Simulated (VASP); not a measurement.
Level of theory: PBE GGA, VASP's PBE PAW potentials (set 64) (plane waves; VASP).

A VASP calculation is set up with these files.

File KPOINTS:
```
Automatic mesh
0
Gamma
7 7 7
0 0 0
```

### INCAR
```
# general
SYSTEM   =  ZnSiP2
PREC     =  Accurate
ENCUT    =  400
LREAL    =  F
LASPH    =  T

# electronic loop
EDIFF    =  1E-7
NELM     =  100
ALGO     =  Normal
LMAXMIX  =  4

# smearing
ISMEAR   =  -5

# functional
GGA      =  PE

# ions
ISIF     =  2

# output
LWAVE    =  F
LCHARG   =  T
LORBIT   =  11
NEDOS    =  601

# other
LEFG     =  T
```

File POSCAR:
```
ZnSiP2
1
   -2.7114012154     2.7114012154     5.2566144857
    2.7114012154    -2.7114012154     5.2566144857
    2.7114012154     2.7114012154    -5.2566144857
Zn Si P
2 2 4
Direct
  0.0000000000   1.0000000000   0.0000000000
  0.7500000000   0.2500000000   0.5000000000
  0.5000000000   0.5000000000   0.0000000000
  0.2500000000   0.7500000000   0.5000000000
  0.8750000000   0.8569161584   0.4819161584
  0.1430838416   0.6250000000   0.0180838416
  0.3750000000   0.3930838416   0.5180838416
  0.6069161584   0.1250000000   0.9819161584
```

POTCAR, in this order: Zn Si P (PBE.64 set). Program: vasp_std.

The run wrote:

OSZICAR:
```
       N       E                     dE             d eps       ncg     rms          rms(c)
DAV:   1     0.283707924539E+03    0.28371E+03   -0.19732E+04  2480   0.141E+03
DAV:   2    -0.101427109379E+02   -0.29385E+03   -0.28622E+03  2669   0.319E+02
DAV:   3    -0.377433289516E+02   -0.27601E+02   -0.27446E+02  3021   0.103E+02
DAV:   4    -0.384794202072E+02   -0.73609E+00   -0.73442E+00  2928   0.174E+01
DAV:   5    -0.384987263359E+02   -0.19306E-01   -0.19301E-01  3192   0.274E+00    0.116E+01
DAV:   6    -0.372520290099E+02    0.12467E+01   -0.37762E+00  3469   0.517E+01    0.792E+00
DAV:   7    -0.372172048073E+02    0.34824E-01   -0.29169E+00  2851   0.102E+01    0.354E+00
DAV:   8    -0.372055226352E+02    0.11682E-01   -0.70611E-02  3506   0.235E+00    0.146E+00
DAV:   9    -0.372031424786E+02    0.23802E-02   -0.32203E-02  3309   0.243E+00    0.201E-01
DAV:  10    -0.372029271894E+02    0.21529E-03   -0.34997E-03  3833   0.968E-01    0.146E-01
DAV:  11    -0.372031976539E+02   -0.27046E-03   -0.92296E-04  2991   0.167E-01    0.568E-02
DAV:  12    -0.372032330473E+02   -0.35393E-04   -0.43667E-05  3017   0.439E-02    0.262E-02
DAV:  13    -0.372032479592E+02   -0.14912E-04   -0.64389E-05  3854   0.828E-02    0.104E-02
DAV:  14    -0.372032463945E+02    0.15647E-05   -0.16529E-05  3325   0.576E-02    0.656E-03
DAV:  15    -0.372032468383E+02   -0.44383E-06   -0.33395E-06  3787   0.124E-02    0.195E-03
DAV:  16    -0.372032468450E+02   -0.66739E-08   -0.30664E-07  2666   0.476E-03
   1 F= -.37203247E+02 E0= -.37203247E+02  d E =0.000000E+00
```

**OUTCAR**
```
------------------------ aborting loop because EDIFF is reached ----------------------------------------
  FORCE on cell =-STRESS in cart. coord.  units (eV):
  Direction    XX          YY          ZZ          XY          YZ          ZX
  --------------------------------------------------------------------------------------
  Total       -0.0619745     -0.0619745      0.1153754      0.0000000     -0.0000000      0.0000000
  in kB       -0.6423474     -0.6423474      1.1958323      0.0000000     -0.0000000      0.0000000
  external PRESSURE =      -0.0296208 kB  Pullay stress =       0.0000000 kB
  volume of cell :      154.58
      direct lattice vectors                 reciprocal lattice vectors
    -2.711401215  2.711401215  5.256614486     0.000000000  0.184406497  0.095118256
     2.711401215 -2.711401215  5.256614486     0.184406497  0.000000000  0.095118256
     2.711401215  2.711401215 -5.256614486     0.184406497  0.184406497  0.000000000
 POSITION                                       TOTAL-FORCE (eV/Angst)
 -----------------------------------------------------------------------------------
      0.00000      0.00000      0.00000         0.000000     -0.000000     -0.000000
      0.00000      2.71140      2.62831         0.000000      0.000000      0.000000
      0.00000      0.00000      5.25661        -0.000000      0.000000     -0.000000
      2.71140      0.00000      2.62831         0.000000      0.000000     -0.000000
      1.25764      1.35570      6.57077         0.018788     -0.000000     -0.000000
      1.35570     -1.25764      3.94246         0.000000     -0.018788     -0.000000
      1.45377      1.35570      1.31415        -0.018788      0.000000     -0.000000
      1.35570      3.96904     -1.31415        -0.000000      0.018788     -0.000000
 -----------------------------------------------------------------------------------
    total drift:                               -0.000032     -0.000032     -0.000038
  FREE ENERGIE OF THE ION-ELECTRON SYSTEM (eV)
  ---------------------------------------------------
  free  energy   TOTEN  =       -37.2032468450 eV

  energy  without entropy=      -37.2032468450  energy(sigma->0) =      -37.20324684

 total charge

# of ion       s       p       d       tot
------------------------------------------
    1        0.570   0.530   9.748  10.848
    2        0.570   0.530   9.748  10.848
    3        0.736   0.867   0.000   1.603
    4        0.736   0.867   0.000   1.603
    5        1.021   1.526   0.000   2.546
    6        1.021   1.526   0.000   2.546
    7        1.021   1.526   0.000   2.546
    8        1.021   1.526   0.000   2.546
--------------------------------------------------
tot          6.694   8.896  19.495  35.086

 Electric field gradients after diagonalization (V/A^2)
 (convention: |V_zz| > |V_xx| > |V_yy|)
----------------------------------------------------------------------
 ion       V_xx      V_yy      V_zz     asymmetry (V_yy - V_xx)/ V_zz
----------------------------------------------------------------------
   1      -6.377    -6.348    12.725       0.002
   2      -6.377    -6.348    12.725       0.002
   3       0.064     0.064    -0.127       0.001
   4       0.064     0.064    -0.127       0.001
   5      47.325     3.440   -50.765       0.864
   6      47.325     3.441   -50.766       0.864
   7      47.325     3.441   -50.766       0.864
   8      47.325     3.440   -50.765       0.864
```
(Selected blocks of OUTCAR.)

The compound is ZnSiP2 in the chalcopyrite structure. It was relaxed first.
